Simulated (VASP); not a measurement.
These are PBE GGA with D3 dispersion (Becke-Johnson damping), VASP's PBE PAW potentials (set 64) (plane waves; VASP) values and carry that method's errors.

A VASP calculation is set up with these files.

**INCAR**
```
! general
SYSTEM   =  C on Pt
PREC     =  Normal
ENCUT    =  450
LREAL    =  Auto
LASPH    =  .TRUE.
SYMPREC  =  1E-4

! electronic loop
EDIFF    =  1E-6
NELM     =  100
NELMIN   =  4
ALGO     =  Normal
LMAXMIX  =  6

! smearing
ISMEAR   =  1
SIGMA    =  0.1

! functional
GGA      =  PE
IVDW     =  12

! output
LWAVE    =  .FALSE.
LCHARG   =  .FALSE.
LORBIT   =  11
LVHAR    =  .TRUE.

! other
LDIPOL   =  .TRUE.
IDIPOL   =  3
DIPOL    =  0.5 0.5 0.5
```

KPOINTS:
```
Automatic mesh
0
Gamma
6 6 1
0 0 0
```

### POSCAR
```
C on Pt
1.0
  4.9200000000   0.0000000000   0.0000000000
 -2.4600000000   4.2608450000   0.0000000000
  0.0000000000   0.0000000000  24.6896390000
Pt C
12 8
Cartesian
  0.0000000000   0.0000000000   7.5429412892
  0.8178127320   1.4164932073   9.7538143564
  1.6378425385   0.0000000000  11.9224438019
  0.0000000000   0.0000000000  14.1136005554
 -0.0000024600   2.8405647536   7.5446629916
  3.2843745360   0.0000000000   9.7538143564
  1.6410787307   2.8424317498  11.9224438019
 -0.0000024600   2.8405647536  14.1277746772
  2.4600024600   1.4202802464   7.5446629916
 -1.6421872680   2.8443517927   9.7538143564
 -0.8189212693   1.4184132502  11.9224438019
  2.4600024600   1.4202802464  14.1277746772
  1.2290924354   0.7096129710  17.2845956232
 -0.0000033599   1.4192317615  17.2845956232
 -0.0000024600   2.8405647536  17.2586181356
 -1.2309026446   3.5512320290  17.2845956232
  3.6909084645   0.7096230513  17.2845956232
  2.4600024600   1.4202802464  17.2586181356
  2.4599917201   2.8416132385  17.2845956232
  1.2309133845   3.5512219487  17.2845956232
```

POTCAR, in this order: Pt C (PBE.64 set). Program: vasp_std. Read from the step before: WAVECAR.

Output of the run:

OSZICAR:
```
       N       E                     dE             d eps       ncg     rms          rms(c)
DAV:   1    -0.142669519947E+03   -0.14267E+03   -0.29817E-01  1853   0.179E+00    0.312E+00
DAV:   2    -0.159820057849E+03   -0.17151E+02   -0.48653E+01  1884   0.313E+01    0.304E+01
DAV:   3    -0.142629974247E+03    0.17190E+02   -0.57593E+01  1873   0.231E+01    0.411E+00
DAV:   4    -0.142619298748E+03    0.10675E-01   -0.14330E+00  1491   0.321E+00    0.127E+00
DAV:   5    -0.142621447817E+03   -0.21491E-02   -0.14339E-01  1488   0.163E+00    0.219E+00
DAV:   6    -0.142601001520E+03    0.20446E-01   -0.33796E-02  1434   0.758E-01    0.150E+00
DAV:   7    -0.142584731217E+03    0.16270E-01   -0.66842E-02  1518   0.815E-01    0.202E-01
DAV:   8    -0.142587557206E+03   -0.28260E-02   -0.38079E-03  1482   0.305E-01    0.297E-01
DAV:   9    -0.142584975398E+03    0.25818E-02   -0.13171E-03  1442   0.198E-01    0.224E-01
DAV:  10    -0.142584924201E+03    0.51197E-04   -0.27437E-04  1552   0.556E-02    0.199E-01
DAV:  11    -0.142584795983E+03    0.12822E-03   -0.19644E-04  1398   0.544E-02    0.137E-01
DAV:  12    -0.142584730079E+03    0.65903E-04   -0.99614E-05  1419   0.378E-02    0.879E-02
DAV:  13    -0.142584702540E+03    0.27539E-04   -0.13886E-04  1384   0.362E-02    0.220E-02
DAV:  14    -0.142584698073E+03    0.44669E-05   -0.32350E-05  1410   0.233E-02    0.173E-02
DAV:  15    -0.142584698064E+03    0.89331E-08   -0.36348E-06  1166   0.762E-03
   1 F= -.15095649E+03 E0= -.15095128E+03  d E =-.156137E-01
```

### OUTCAR
```
------------------------ aborting loop because EDIFF is reached ----------------------------------------
 Edisp (eV)   -8.37179
  FORCE on cell =-STRESS in cart. coord.  units (eV):
  Direction    XX          YY          ZZ          XY          YZ          ZX
  --------------------------------------------------------------------------------------
  Total     -15.98971   -15.98971     3.91436     0.00000     0.00000     0.00000
  in kB     -49.49661   -49.49662    12.11702     0.00000     0.00000     0.00000
  external pressure =      -28.96 kB  Pullay stress =        0.00 kB
  volume of cell :      517.58
      direct lattice vectors                 reciprocal lattice vectors
     4.920000000  0.000000000  0.000000000     0.203252033  0.117347615  0.000000000
    -2.460000000  4.260845000  0.000000000     0.000000000  0.234695231  0.000000000
     0.000000000  0.000000000 24.689639000     0.000000000  0.000000000  0.040502820
 POSITION                                       TOTAL-FORCE (eV/Angst)
 -----------------------------------------------------------------------------------
      0.00000      0.00000      7.54294        -0.000000      0.000000     -0.206840
      0.81781      1.41649      9.75381         0.045019      0.077975      0.122642
      1.63784      0.00000     11.92244         0.089074      0.000000     -0.209399
      0.00000      0.00000     14.11360        -0.000000      0.000000      0.122269
     -0.00000      2.84056      7.54466        -0.000000      0.000000     -0.156343
      3.28437      0.00000      9.75381        -0.090037      0.000000      0.122642
      1.64108      2.84243     11.92244        -0.044537     -0.077140     -0.209399
     -0.00000      2.84056     14.12777        -0.000000      0.000000      0.160670
      2.46000      1.42028      7.54466        -0.000000      0.000000     -0.156343
     -1.64219      2.84435      9.75381         0.045019     -0.077975      0.122642
     -0.81892      1.41841     11.92244        -0.044537      0.077140     -0.209399
      2.46000      1.42028     14.12777        -0.000000      0.000000      0.160670
      1.22909      0.70961     17.28460        -0.001152      0.000709     -0.008892
     -0.00000      1.41923     17.28460         0.001190     -0.000643     -0.008892
     -0.00000      2.84056     17.25862        -0.000000      0.000000      0.194772
     -1.23090      3.55123     17.28460        -0.001152     -0.000709     -0.008892
      3.69091      0.70962     17.28460        -0.000038     -0.001352     -0.008892
      2.46000      1.42028     17.25862        -0.000000      0.000000      0.194772
      2.45999      2.84161     17.28460         0.001190      0.000643     -0.008892
      1.23091      3.55122     17.28460        -0.000038      0.001352     -0.008892
 -----------------------------------------------------------------------------------
    total drift:                                0.000000      0.000000     -0.049613
  FREE ENERGIE OF THE ION-ELECTRON SYSTEM (eV)
  ---------------------------------------------------
  free  energy   TOTEN  =      -150.9564885630 eV

  energy  without entropy=     -150.9408748865  energy(sigma->0) =     -150.95128400

 total charge

# of ion       s       p       d       tot
------------------------------------------
    1        0.620   0.431   8.006   9.057
    2        0.624   0.586   8.030   9.241
    3        0.625   0.589   8.034   9.248
    4        0.624   0.441   8.030   9.095
    5        0.619   0.431   8.005   9.055
    6        0.624   0.586   8.030   9.241
    7        0.625   0.589   8.034   9.248
    8        0.622   0.440   8.027   9.088
    9        0.619   0.431   8.005   9.055
   10        0.624   0.586   8.030   9.241
   11        0.625   0.589   8.034   9.248
   12        0.622   0.440   8.027   9.088
   13        0.868   1.791   0.000   2.659
   14        0.868   1.791   0.000   2.659
   15        0.867   1.787   0.000   2.654
   16        0.868   1.791   0.000   2.659
   17        0.868   1.791   0.000   2.659
   18        0.867   1.787   0.000   2.654
   19        0.868   1.791   0.000   2.659
   20        0.868   1.791   0.000   2.659
--------------------------------------------------
tot         14.415  20.459  96.291 131.165
```
(Selected blocks of OUTCAR.)

File OUTCAR:
```
 val. band max:        1.9279756637   @ k =   0.1667   0.1667   0.0000

 cond. band min:       1.9303233563   @ k =   0.3333   0.0000   0.0000


 Fermi energy:         1.9290096129

 k-point     1 :       0.0000    0.0000    0.0000
  band No.  band energies     occupation
      1     -17.6278      2.00000
      2     -12.3549      2.00000
      3     -12.3530      2.00000
      4     -12.3530      2.00000
      5     -11.3449      2.00000
      6     -11.3244      2.00000
      7     -11.3243      2.00000
      8      -7.5227      2.00000
      9      -6.2083      2.00000
     10      -5.7169      2.00000
     11      -4.8359      2.00000
     12      -4.7684      2.00000
     13      -4.4935      2.00000
     14      -4.4865      2.00000
     15      -4.4864      2.00000
     16      -3.5892      2.00000
     17      -3.5892      2.00000
     18      -3.5827      2.00000
     19      -3.5826      2.00000
     20      -3.5283      2.00000
     21      -3.4954      2.00000
     22      -2.8735      2.00000
     23      -2.8735      2.00000
     24      -2.8421      2.00000
     25      -2.8421      2.00000
     26      -2.6333      2.00000
     27      -2.6248      2.00000
     28      -2.5077      2.00000
     29      -2.4920      2.00000
     30      -1.7345      2.00000
     31      -1.7345      2.00000
     32      -1.7177      2.00000
     33      -1.7177      2.00000
     34      -1.6665      2.00000
     35      -1.6664      2.00000
     36      -1.6519      2.00000
     37      -1.6519      2.00000
     38      -1.4244      2.00000
     39      -1.4166      2.00000
     40      -1.1450      2.00000
     41      -1.1450      2.00000
     42      -1.1233      2.00000
     43      -1.1233      2.00000
     44      -1.0924      2.00000
     45      -1.0921      2.00000
     46      -1.0006      2.00000
     47      -1.0006      2.00000
     48      -0.9430      2.00000
     49      -0.9430      2.00000
     50      -0.8651      2.00000
     51      -0.8651      2.00000
...
```

This is a single-point run at fixed geometry: the electronic loop converged, and the atoms and cell were not relaxed, so forces and stress remain.  At this cut-off the stress carries a Pulay error, which pulls relaxed volumes low. Unless said otherwise, spin-orbit coupling is left out, though it shifts the bands of the heavy elements here.

The cell is a graphene sheet on a platinum slab. The platinum is stretched in the plane to fit graphene's lattice, which adds to the in-plane tension. The surface stress of so thin a slab adds to it too, and this one run doesn't separate the two.
